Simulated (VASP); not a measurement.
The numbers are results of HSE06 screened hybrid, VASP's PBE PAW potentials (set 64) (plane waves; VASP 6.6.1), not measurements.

The input files of a VASP run:

**POSCAR**
```
Si63
1
   10.9370747004     0.0000000000     0.0000000000
    0.0000000000    10.9370747004     0.0000000000
    0.0000000000     0.0000000000    10.9370747004
Si
63
Direct
  0.5000358486   0.0003406687   0.0002203736
  0.6266060932   0.1255633019   0.1257510184
  0.7501422001   0.2500076583   0.0003315424
  0.8744849273   0.3735600470   0.1257535368
  0.7500915058   0.0001452560   0.2502083714
  0.8745193365   0.1256411355   0.3737054316
  0.0000589115   0.0000699177   0.0001412652
  0.1249441418   0.1250391082   0.1250106625
  0.2499486496   0.2500549091   0.9999447707
  0.3751083178   0.3751396840   0.1241408914
  0.5001381467   0.5000709847   0.0001733400
  0.6249490808   0.6250547244   0.1241263183
  0.7500479926   0.7501676973   0.9999518553
  0.8750500951   0.8751643007   0.1250870959
  0.2499647490   0.0000959014   0.2501038972
  0.3750951171   0.1241231287   0.3753054822
  0.4975235098   0.2508338642   0.2509228294
  0.6290504075   0.3710653552   0.3711256794
  0.7491486252   0.5025207169   0.2509854824
  0.8760808471   0.6249719903   0.3752302382
  0.5001122585   0.0001626172   0.5002284403
  0.6249939315   0.1242197475   0.6250106941
  0.7493002128   0.2509760460   0.5025594185
  0.8760972317   0.3751656932   0.6251349531
  0.7499754872   0.0000380639   0.7501562576
  0.8750674562   0.1250225577   0.8751962988
  0.9999877807   0.4999798557   0.0002908860
  0.1254140557   0.6267661392   0.1255525682
  0.2500451959   0.7502327711   0.0002292355
  0.3735405299   0.8748398674   0.1255966861
  0.9998697986   0.2499739008   0.2500742439
  0.1240594062   0.3751187252   0.3751158435
  0.2506326342   0.4976970712   0.2507025514
  0.3705245796   0.6295399866   0.3705992724
  0.5024019346   0.7494453049   0.2507964045
  0.6249186166   0.8760228075   0.3752680746
  0.0000112360   0.0003272324   0.5001210745
  0.1255103547   0.1255615079   0.6266659133
  0.2506689529   0.2508399502   0.4977012471
  0.3708858726   0.3708151055   0.6293450798
  0.6293823951   0.6293573797   0.6293605423
  0.7494647609   0.7494350717   0.4976833947
  0.8746384328   0.8747960245   0.6266598690
  0.2500704444   0.0001216054   0.7501057099
  0.3735175875   0.1255856006   0.8746505182
  0.5025008524   0.2508453684   0.7494707696
  0.6250776562   0.3751225684   0.8762002487
  0.7492888725   0.4976910894   0.7494030102
  0.8745938164   0.6265023157   0.8747051602
  0.0001215940   0.7502415072   0.2501527180
  0.1254437594   0.8748361988   0.3736927879
  0.0001080687   0.4999944995   0.5001696614
  0.1240952899   0.6250108996   0.6249368599
  0.2507515370   0.7494960694   0.5024803676
  0.3752485997   0.8760228455   0.6250372432
  0.0001902135   0.2500461407   0.7502612186
  0.1255303549   0.3736849828   0.8746602729
  0.2508703520   0.5025268859   0.7493013625
  0.3751422284   0.6249814296   0.8762063976
  0.4976791979   0.7492723061   0.7494516905
  0.6263979314   0.8747311913   0.8747168853
  0.9999164614   0.7500490936   0.7501183756
  0.1249945640   0.8751076248   0.8751147108
```

KPOINTS:
```
K-points
0
Gamma
1 1 1
```

**INCAR**
```
! general
SYSTEM  =Si63
PREC    =Normal
ENCUT   =400   ! plane-wave cut-off (eV)
LREAL   =Auto   ! projection in real space or not
LASPH   =.TRUE.
ISYM    =0
NELECT  =250.0

! electronic loop
EDIFF   =1E-5   ! SCF stop (eV)
NELM    =50   ! most electronic steps
NELMIN  =4
ALGO    =Normal   ! blocked Davidson

! smearing
ISMEAR  =0   ! Gaussian
SIGMA   =0.05   ! width (eV)

! functional
GGA     =PE   ! PBE
LHFCALC =.TRUE.
AEXX    =0.25
HFSCREEN=0.2   ! 1/Angstrom
PRECFOCK=Fast

! ions
ISIF    =0

! output
LWAVE   =.FALSE.
LCHARG  =.FALSE.
```

POTCAR, in this order: Si (PBE.64 set). Program: vasp_gam. Read from the step before: WAVECAR.

Output

File OUTCAR:
```
 ion  position               nearest neighbor table
   1  0.500  0.000  0.000-   2 2.38  45 2.38  30 2.38  61 2.38
   2  0.627  0.126  0.126-   5 2.36   3 2.36   1 2.38  17 2.40
   3  0.750  0.250  0.000-   4 2.36   2 2.36  47 2.36  26 2.37
   4  0.874  0.374  0.126-  31 2.36   3 2.36  27 2.38  19 2.40
   5  0.750  0.000  0.250-   2 2.36   6 2.36  36 2.36  14 2.37
   6  0.875  0.126  0.374-  31 2.36   5 2.36  37 2.38  23 2.40
   7  0.000  0.000  0.000-   8 2.37  14 2.37  26 2.37  63 2.37
   8  0.125  0.125  0.125-   7 2.37  15 2.37  31 2.37   9 2.37
   9  0.250  0.250  1.000-  57 2.36  45 2.36  10 2.36   8 2.37
  10  0.375  0.375  0.124-  17 2.36  33 2.36  11 2.36   9 2.36
  11  0.500  0.500  0.000-  12 2.36  47 2.36  59 2.36  10 2.36
  12  0.625  0.625  0.124-  19 2.36  35 2.36  11 2.36  13 2.36
  13  0.750  0.750  1.000-  61 2.36  49 2.36  12 2.36  14 2.37
  14  0.875  0.875  0.125-   7 2.37  50 2.37   5 2.37  13 2.37
  15  0.250  0.000  0.250-  30 2.36  51 2.36  16 2.36   8 2.37
  16  0.375  0.124  0.375-  17 2.36  39 2.36  21 2.36  15 2.36
  17  0.498  0.251  0.251-  18 2.35  10 2.36  16 2.36   2 2.40
  18  0.629  0.371  0.371-  19 2.35  23 2.35  17 2.35
  19  0.749  0.503  0.251-  18 2.35  12 2.36  20 2.36   4 2.40
  20  0.876  0.625  0.375-  42 2.36  19 2.36  52 2.36  50 2.36
  21  0.500  0.000  0.500-  22 2.36  55 2.36  16 2.36  36 2.36
  22  0.625  0.124  0.625-  23 2.36  46 2.36  21 2.36  25 2.36
  23  0.749  0.251  0.503-  18 2.35  22 2.36  24 2.36   6 2.40
  24  0.876  0.375  0.625-  23 2.36  48 2.36  52 2.36  56 2.36
  25  0.750  0.000  0.750-  43 2.36  61 2.36  22 2.36  26 2.37
  26  0.875  0.125  0.875-   7 2.37   3 2.37  56 2.37  25 2.37
  27  1.000  0.500  0.000-   4 2.38  57 2.38  28 2.38  49 2.38
  28  0.125  0.627  0.126-  50 2.36  29 2.36  27 2.38  33 2.40
  29  0.250  0.750  0.000-  28 2.36  30 2.36  59 2.36  63 2.37
  30  0.374  0.875  0.126-  15 2.36  29 2.36   1 2.38  35 2.40
  31  1.000  0.250  0.250-   4 2.36   6 2.36  32 2.36   8 2.37
  32  0.124  0.375  0.375-  39 2.36  33 2.36  52 2.36  31 2.36
  33  0.251  0.498  0.251-  34 2.35  32 2.36  10 2.36  28 2.40
  34  0.371  0.630  0.371-  35 2.35  54 2.35  33 2.35
  35  0.502  0.749  0.251-  34 2.35  36 2.36  12 2.36  30 2.40
  36  0.625  0.876  0.375-  42 2.36  35 2.36  21 2.36   5 2.36
  37  0.000  0.000  0.500-   6 2.38  38 2.38  51 2.38  43 2.38
  38  0.126  0.126  0.627-  56 2.36  44 2.36  37 2.38  39 2.40
  39  0.251  0.251  0.498-  40 2.35  32 2.36  16 2.36  38 2.40
...
```

OSZICAR:
```
       N       E                     dE             d eps       ncg     rms          rms(c)
DAV:   1    -0.398798700630E+03   -0.39880E+03   -0.12413E+01   318   0.797E+00    0.192E+01
DAV:   2    -0.398890710704E+03   -0.92010E-01   -0.33254E-01   366   0.127E+00    0.125E+01
DAV:   3    -0.398870143298E+03    0.20567E-01   -0.48340E-02   360   0.437E-01    0.742E+00
DAV:   4    -0.398865609848E+03    0.45334E-02   -0.13419E-02   357   0.201E-01    0.428E+00
DAV:   5    -0.398863187666E+03    0.24222E-02   -0.14030E-03   360   0.837E-02    0.248E+00
DAV:   6    -0.398862305046E+03    0.88262E-03   -0.10162E-03   360   0.648E-02    0.140E+00
DAV:   7    -0.398862101160E+03    0.20389E-03   -0.37306E-04   342   0.348E-02    0.789E-01
DAV:   8    -0.398862025244E+03    0.75916E-04   -0.40038E-05   324   0.131E-02    0.452E-01
DAV:   9    -0.398862003049E+03    0.22195E-04   -0.15808E-05   216   0.882E-03    0.261E-01
DAV:  10    -0.398861999187E+03    0.38620E-05   -0.94203E-06   180   0.627E-03
   1 F= -.39886200E+03 E0= -.39886200E+03  d E =-.170525E-15
```

OUTCAR:
```
------------------------ aborting loop because EDIFF is reached ----------------------------------------
  volume of cell :     1308.29
      direct lattice vectors                 reciprocal lattice vectors
    10.937074700  0.000000000  0.000000000     0.091432127  0.000000000  0.000000000
     0.000000000 10.937074700  0.000000000     0.000000000  0.091432127  0.000000000
     0.000000000  0.000000000 10.937074700     0.000000000  0.000000000  0.091432127
 POSITION                                       TOTAL-FORCE (eV/Angst)
 -----------------------------------------------------------------------------------
      5.46893      0.00373      0.00241         0.000760     -0.006031     -0.001586
      6.85324      1.37330      1.37535         0.041724     -0.001835     -0.012806
      8.20436      2.73435      0.00363         0.000236     -0.006627     -0.019747
      9.56431      4.08565      1.37538         0.008180     -0.041603     -0.012262
      8.20381      0.00159      2.73655         0.001588     -0.014602     -0.010397
      9.56468      1.37415      4.08724         0.002592     -0.011196     -0.050191
      0.00064      0.00076      0.00155        -0.001690     -0.001556     -0.002715
      1.36652      1.36756      1.36725        -0.015275     -0.015096     -0.015612
      2.73371      2.73487     10.93647        -0.001292     -0.002662      0.021020
      4.10259      4.10293      1.35774         0.004232      0.012976     -0.007952
      5.47005      5.46931      0.00190        -0.003750     -0.003776      0.005115
      6.83511      6.83627      1.35758        -0.003009     -0.004105      0.001854
      8.20333      8.20464     10.93655         0.006312      0.003116      0.018638
      9.57049      9.57174      1.36809         0.018092      0.013799     -0.020981
      2.73388      0.00105      2.73541        -0.004833      0.012287     -0.005245
      4.10244      1.35754      4.10474         0.004659     -0.003864      0.006731
      5.44145      2.74339      2.74436        -0.057187      0.000881      0.003182
      6.87997      4.05837      4.05903         0.112621     -0.128138     -0.125888
      8.19349      5.49611      2.74505         0.010734      0.072255     -0.007024
      9.58176      6.83537      4.10392        -0.001966     -0.008847      0.010048
      5.46977      0.00178      5.47104        -0.001513     -0.000616     -0.005646
      6.83561      1.35860      6.83579        -0.008867     -0.000639     -0.001636
      8.19515      2.74494      5.49653         0.003635     -0.003000      0.066989
      9.58194      4.10322      6.83715        -0.004093      0.008268     -0.006817
      8.20254      0.00042      8.20452         0.010903      0.012568      0.006909
      9.57068      1.36738      9.57209         0.020098     -0.021244      0.017639
     10.93694      5.46832      0.00318        -0.000312      0.011556      0.000616
      1.37166      6.85499      1.37318        -0.008715      0.039761     -0.011123
      2.73476      8.20535      0.00251        -0.007135     -0.000008     -0.016733
      4.08544      9.56819      1.37366        -0.048526      0.000723     -0.010941
     10.93565      2.73398      2.73508         0.020515     -0.001677     -0.004500
      1.35685      4.10270      4.10267        -0.008669      0.013819      0.012080
      2.74119      5.44335      2.74195        -0.003021     -0.063647     -0.001437
      4.05246      6.88533      4.05327        -0.111332      0.112901     -0.113052
      5.49481      8.19674      2.74298         0.066330      0.003112     -0.004765
      6.83478      9.58113      4.10433        -0.004426      0.004354      0.009622
      0.00012      0.00358      5.46986        -0.000291     -0.003933      0.010318
      1.37272      1.37328      6.85389        -0.007422     -0.005268      0.049410
      2.74159      2.74346      5.44340         0.009117     -0.001587     -0.059352
      4.05641      4.05563      6.88319        -0.121398     -0.119011      0.114520
      6.88360      6.88333      6.88336         0.119053      0.116592      0.113449
      8.19695      8.19663      5.44320        -0.000147     -0.000143     -0.051245
      9.56599      9.56771      6.85383         0.005879     -0.002353      0.047250
      2.73504      0.00133      8.20396        -0.009295     -0.013159      0.006568
      4.08519      1.37354      9.56612        -0.046925     -0.008822      0.005368
      5.49589      2.74351      8.19702         0.065601     -0.002023      0.000835
      6.83652      4.10274      9.58307        -0.012902      0.012800     -0.002867
      8.19503      5.44328      8.19628         0.011154     -0.066701      0.008580
      9.56550      6.85210      9.56672         0.007115      0.054822      0.008734
      0.00133      8.20545      2.73594        -0.017030     -0.001112     -0.007642
      1.37199      9.56815      4.08711        -0.007550      0.002321     -0.054517
      0.00118      5.46848      5.47039         0.002751      0.005767     -0.004933
      1.35724      6.83579      6.83498         0.001885     -0.004949     -0.002533
      2.74249      8.19729      5.49567        -0.001445      0.002153      0.068292
      4.10412      9.58113      6.83608         0.006495     -0.001071     -0.005211
      0.00208      2.73477      8.20566        -0.020073     -0.007025     -0.000477
      1.37293      4.08702      9.56622        -0.009961     -0.044510      0.006502
      2.74379      5.49617      8.19516        -0.006152      0.071369      0.008989
      4.10296      6.83547      9.58313         0.009580     -0.008495     -0.003519
      5.44315      8.19485      8.19681        -0.065934      0.008167      0.004199
      6.85096      9.56700      9.56684         0.053856      0.008270      0.005372
     10.93616      8.20334      8.20410         0.016784      0.008991      0.005553
      1.36707      9.57112      9.57119        -0.020342      0.017308      0.016965
 -----------------------------------------------------------------------------------
    total drift:                                0.029900      0.025838      0.014899
  FREE ENERGIE OF THE ION-ELECTRON SYSTEM (eV)
  ---------------------------------------------------
  free  energy   TOTEN  =      -398.8619991868 eV

  energy  without entropy=     -398.8619991868  energy(sigma->0) =     -398.86199919

  exchange ACFDT corr.  =         0.00000000  see jH, gK, PRB 81, 115126
```
(Selected blocks of OUTCAR.)

The cell is charged, with a uniform compensating background. The supercell is sampled at Γ alone, which is coarse: total energies, pressure and levels can be off, energies of defects by several tenths of an eV.

The cell is a supercell with a defect, built from Si (diamond): vac_Si, charge +2. The cell's shape comes from a PBE relaxation. The run is not spin-polarised, so no state with unpaired spins was tried.
